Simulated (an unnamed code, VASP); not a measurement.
# HfTeSe in two plane-wave programs

Wanted: the spread between two codes on one cell, functional and k mesh. The cell is taken from a series of runs on this material, whose earlier steps may have relaxed, scaled, displaced or heated it; both programs get it as it stands.

Main program and level: unnamed code; plane waves, with VASP 6.6.1 beside it; PBEsol.

### 1. Set-up

The cell holds 3 atoms: 1 Hf, 1 Se and 1 Te. Cell: a = 3.793 Å, b = 3.821 Å, c = 30.000 Å, α = 90.0°, β = 90.0°, γ = 119.8°. Vacuum lies along c.

### 2. The unnamed code: zone-centre phonons, PBEsol

The unnamed code runs on its PAW soft_1 files.

Second derivatives magnify differences that forces hide, and they need a tight electronic threshold.

Input file input.yaml:

```yaml
crystal:
  lattice:
    - [3.7926951833, 0.0, 0.0]
    - [-1.8963475917, 3.3174160813, 0.0]
    - [0.0, 0.0, 30.0]
  atoms:
    - { symbol: Hf, position: [0.0001013377, 0.0002026754, 0.3364670735] }
    - { symbol: Se, position: [0.3323719706, 0.6647439411, 0.3855423741] }
    - { symbol: Te, position: [0.6675266918, 0.3350533835, 0.274657219] }
  periodic: [true, true, false]
kpoints:
  mp_grid: { grid: [12, 12, 1] }
hamiltonian:
  xc: pbesol
  pseudopotentials: { kind: paw, paw: { folder: soft_1 }, xc_functional: pbe }
scf:
  occupations: { method: methfessel_paxton, width: 0.2 }
output:
  eigenvalues: true
phonons:
  method: dfpt
```

Started as:

```console
> dft run input.yaml --threads 4 --pin off --max-ram 16384MiB --backend cpu --events-out ev --progress --plain --runs-dir out
```

Numbers of over 12 decimals in the logs are rounded to 6 here.

The log of the run:

```text
zone centre: on kpoints.mp_grid the ground state, and the responses unless they are solved on pairs of k-points, stand on 43 of the mesh's 144 k-points, reduced under 2 symmetry operations, with k and −k counted as one. Each operation leaves every solved displacement unchanged or reverses it
Engine: dft, x86_64-unknown-linux-gnu
Pseudopotentials: kind: paw
Pseudopotential: Hf, paw, valence charge 26, recommended cutoff 420 eV (normal), soft_1/Hf.paw
Pseudopotential: Se, paw, valence charge 16, recommended cutoff 420 eV (normal), soft_1/Se.paw
Pseudopotential: Te, paw, valence charge 16, recommended cutoff 420 eV (normal), soft_1/Te.paw
Functional definition: PBEsol
  exchange = pbesol_x
  correlation = pbesol_c
Crystal: 3 atoms, lattice volume = 377.458 Å³
Basis set: ecut = 420 eV, 7373 PW (Γ), exchange–correlation on 54×54×432 points (8 copies of the dense FFT grid, shifted against one another)
Bands: 35, of which v1, the nominal top of the filled ones, is band 29 counted from 1 (28 counted from 0)
Symmetry: 2 space group operations
k-points: 43 of 144 (time reversal used)
Non-local potential: Hf, projectors of the file, l = 0: 3, l = 1: 2, l = 2: 2, l = 3: 3
Non-local potential: Se, projectors of the file, l = 0: 2, l = 1: 2, l = 2: 3, l = 3: 1
Non-local potential: Te, projectors of the file, l = 0: 2, l = 1: 2, l = 2: 2, l = 3: 1
PAW form: soft (Blöchl's): semilocal exchange-correlation on the pseudo side does not see the compensation charge
PAW frozen core: Hf, regenerated for the run's functional, and the local potential with it (the file was generated under x = pbe(κ = 0.804, μ = 0.219515), c = pbe(β = 0.066725))
PAW frozen core: Se, regenerated for the run's functional, and the local potential with it (the file was generated under x = pbe(κ = 0.804, μ = 0.219515), c = pbe(β = 0.066725))
PAW frozen core: Te, regenerated for the run's functional, and the local potential with it (the file was generated under x = pbe(κ = 0.804, μ = 0.219515), c = pbe(β = 0.066725))
PAW one-centre angular grid: Hf, 590 points (default); XC on 64 Gauss nodes
PAW one-centre angular grid: Se, 590 points (default); XC on 64 Gauss nodes
PAW one-centre angular grid: Te, 590 points (default); XC on 64 Gauss nodes
Initial density: superposition of atomic densities (neutral atoms: chi_scale 0, normalization atom)
Initial wavefunctions: pseudopotential atomic-orbital guess
Functional: x = pbesol(κ = 0.804, μ = 0.123457), c = pbesol(β = 0.046)
iter 1 solved again at ethr=2.38e-3 eV; its pass at ethr=3.10e-3 eV (dr2=1.38e0 eV) is discarded
SCF iter   1: F=—  HF=-27928.132548 eV  |F-HF|=—  |Δ(HF+E_count)|=         —  Δρ=1.58e-2  dr2=1.39e0  ethr=2.38e-3  ⟨swp⟩=1.0  Hψ=10635  notcnv=0
preconditioner: auto → LDOS  [metal: Δε(μ)=0.069 eV  Ē_g=11.610 eV  σ=0.200 eV  W_gap=0.28  n_scr=52 (ndim 8)  ℏωp=10.5 eV  f_vac=0.759  D(μ)=0.38/eV (n_scr^D=4)  β→1.0]
SCF iter   2: F=—  HF=-27928.170127 eV  |F-HF|=—  |Δ(HF+E_count)|=   3.76e-2  S|Δr|=    0.00e0  Δρ=1.34e-2  dr2=1.32e0  ethr=2.38e-3  ⟨swp⟩=4.9  Hψ=4575  notcnv=0  defer=27
SCF iter   3: F=—  HF=-27927.739716 eV  |F-HF|=—  |Δ(HF+E_count)|=   4.30e-1  S|Δr|=    0.00e0  Δρ=2.52e-3  dr2=4.85e-2  ethr=2.28e-3  ⟨swp⟩=4.0  Hψ=3940  notcnv=0  defer=50
SCF iter   4: F=—  HF=-27927.724882 eV  |F-HF|=—  |Δ(HF+E_count)|=   1.48e-2  S|Δr|=    0.00e0  Δρ=9.71e-4  dr2=3.83e-3  ethr=8.36e-5  ⟨swp⟩=2.8  Hψ=3190  notcnv=0  defer=50
SCF iter   5: F=—  HF=-27927.723300 eV  |F-HF|=—  |Δ(HF+E_count)|=   1.58e-3  S|Δr|=    0.00e0  Δρ=2.77e-4  dr2=8.27e-4  ethr=6.61e-6  ⟨swp⟩=3.0  Hψ=3305  notcnv=0  defer=50
SCF iter   6: F=—  HF=-27927.723246 eV  |F-HF|=—  |Δ(HF+E_count)|=   5.45e-5  S|Δr|=    0.00e0  Δρ=1.00e-4  dr2=4.91e-5  ethr=1.43e-6  ⟨swp⟩=3.2  Hψ=2431  notcnv=0  defer=50
SCF iter   7: F=—  HF=-27927.723255 eV  |F-HF|=—  |Δ(HF+E_count)|=   9.78e-6  S|Δr|=    0.00e0  Δρ=3.31e-5  dr2=2.18e-6  ethr=8.47e-8  ⟨swp⟩=3.2  Hψ=2870  notcnv=0  defer=50
SCF iter   8: F=—  HF=-27927.723346 eV  |F-HF|=—  |Δ(HF+E_count)|=   9.08e-5  S|Δr|=    0.00e0  Δρ=8.70e-6  dr2=2.51e-7  ethr=3.77e-9  ⟨swp⟩=3.0  Hψ=3301  notcnv=0  defer=50
SCF iter   9: F=—  HF=-27927.723347 eV  |F-HF|=—  |Δ(HF+E_count)|=   8.12e-7  S|Δr|=    0.00e0  Δρ=2.54e-6  dr2=1.59e-8  ethr=4.33e-10  ⟨swp⟩=3.0  Hψ=2759  notcnv=0  defer=50
SCF iter  10: F=—  HF=-27927.723347 eV  |F-HF|=—  |Δ(HF+E_count)|=   1.31e-7  S|Δr|=    0.00e0  Δρ=6.21e-7  dr2=1.35e-9  ethr=2.73e-11  ⟨swp⟩=3.1  Hψ=2778  notcnv=0  defer=50
SCF iter  11: F=—  HF=-27927.723347 eV  |F-HF|=—  |Δ(HF+E_count)|=   1.80e-8  S|Δr|=    0.00e0  Δρ=1.78e-7  dr2=1.23e-10  ethr=2.33e-12  ⟨swp⟩=3.2  Hψ=3154  notcnv=0  defer=50
SCF iter  12: F=—  HF=-27927.723347 eV  |F-HF|=—  |Δ(HF+E_count)|=   1.12e-9  S|Δr|=    0.00e0  Δρ=4.87e-8  dr2=1.00e-11  ethr=1.00e-12  ⟨swp⟩=3.0  Hψ=2660  notcnv=0  defer=50
SCF iter  13: F=-27927.723347 eV  HF=-27927.723347 eV  |F-HF|=1.16e-10  |Δ(HF+E_count)|=  6.33e-10  S|Δr|=    0.00e0  Δρ=1.43e-8  dr2=5.39e-13  ethr=1.00e-12  ⟨swp⟩=22.0  Hψ=11596  notcnv=0
SCF 1 converged in 13 iterations: F = -27927.723347 eV  dr2 = 5.39e-13
  greatest PAW one-centre occupation: 1.000 electrons in one spin orbital (limit 2), on the Se atom at site 1 (counted from 0), in its partial waves of l = 2
DFPT response loops at Γ: preconditioner auto → none (partly filled bands, converged f_vac=0.767); β = 0.50; Broyden in place of MSR1
SCF converged after 13 iterations
Stability not checked: this state was not tested for a lower state beside it, because cold or Methfessel-Paxton smearing, or corrected tetrahedra, fill the levels in a way that the test cannot read (fill_not_monotonic; see scf.lower_state_search)
Free energy (F): -27927.723347 eV
Harris-Foulkes:  -27927.723347 eV  (|F-HF|=1.16e-10)
Internal energy: -27927.720870 eV  (E = F + TS)
E sigma→0 (E₀):  -27927.722728 eV
Entropy (-TS):   -0.002477 eV (-0.826 meV/atom)
Fermi energy:    -4.819829 eV
--- Per-component energies (eV) ---
  E_band       = -1695.737813
  E_kinetic    = 689.999928
  E_local      = -155870.707150  (includes V_loc(G=0)·N_el)
  E_nonlocal   = -217.178648
  E_hartree    = 77398.137772
  E_xc         = -469.755597
  E_vxc        = -445.647883  (∫ρ·V_xc dr)
  E_paw        = -14257.008826  (= ΣΔE_a)
  E_vpaw       = -648.479358  (= ΣTr[D̂ρ^β])
  E_aug_tail   = -0.000188  (compensation charges beyond the density's cutoff)
  E_ewald      = 64796.157520
  E_core_change = 2.634319  (= ΣΔE_core)
  E_smearing   = -0.002477  (= −TS)
  E_closure    = 0.000000  (closes the sum)
  Σ components = -27927.723347   (vs F -27927.723347, Δ=0.00e0)
--- Band table (eV; the first three rows and the last of 43) ---
  k-point 0: bands = [... 25 lower, -7.6564, -6.5906, -4.5748, -4.5026, -3.9341, -3.8580, -3.5416, -1.3113 (-1.3113°), ... 2 higher]
  k-point 1: bands = [... 25 lower, -7.6342, -6.4042, -5.3641, -4.8628, -3.8838, -3.4784, -3.2391, -1.1917 (-1.1917°), ... 2 higher]
  k-point 2: bands = [... 25 lower, -7.5879, -6.6341, -6.1026, -5.3258, -4.0986, -2.9806, -2.8886, -1.4659 (-1.4659°), ... 2 higher]
  k-point 42: bands = [... 25 lower, -8.2300, -7.7203, -7.3780, -6.7740, -3.5114, -3.0195, -2.0637, -1.2680, ... 2 higher]
  ° read free of the cell's end (the report's vacuum.weakly_bound_levels)
--- Phonons (Γ-DFPT): 9 representative perturbations + reference, on 43 of 144 k-points (Σ response iterations 39) ---
  k mesh reduced under 2 symmetry operations, with k and −k counted as one. Each operation leaves every solved displacement unchanged or reverses it
  ASR residual: 1.528e-4 → 0.000e0 eV/Å²; symmetrization residual: 1.302e-5 eV/Å²
  ASR residual per site (eV/Å²): 2.34e-5 1.53e-4 1.25e-4
  Γ frequencies (cm⁻¹): 0.00 0.00 0.00 90.28 91.34 141.01 141.24 159.27 208.39
  non-analytic LO–TO correction: not included (Born effective charges unavailable; polar crystals: no LO–TO splitting at Γ)
```

The job ended after 89 s (4 threads of Intel Xeon 6975P-C (Granite Rapids), shared host; peak memory 2.2 GiB).

(Continued in part 2 of 2.)

[Lines on the potential files, build, host, timing and source positions are cut from VASP's logs without a mark.]

[Logs are printed without paths, hosts, clocks, repeated set-up lines and the standing remarks that a program may print on its own settings, such as how far it seeks lower states.]

[Hosts, paths, dates, database ids (printed as entryN), source tags and the programs' standing remarks are cut or masked in the printed files.]

[VASP runs that did not converge can be left out without a line of their own.]
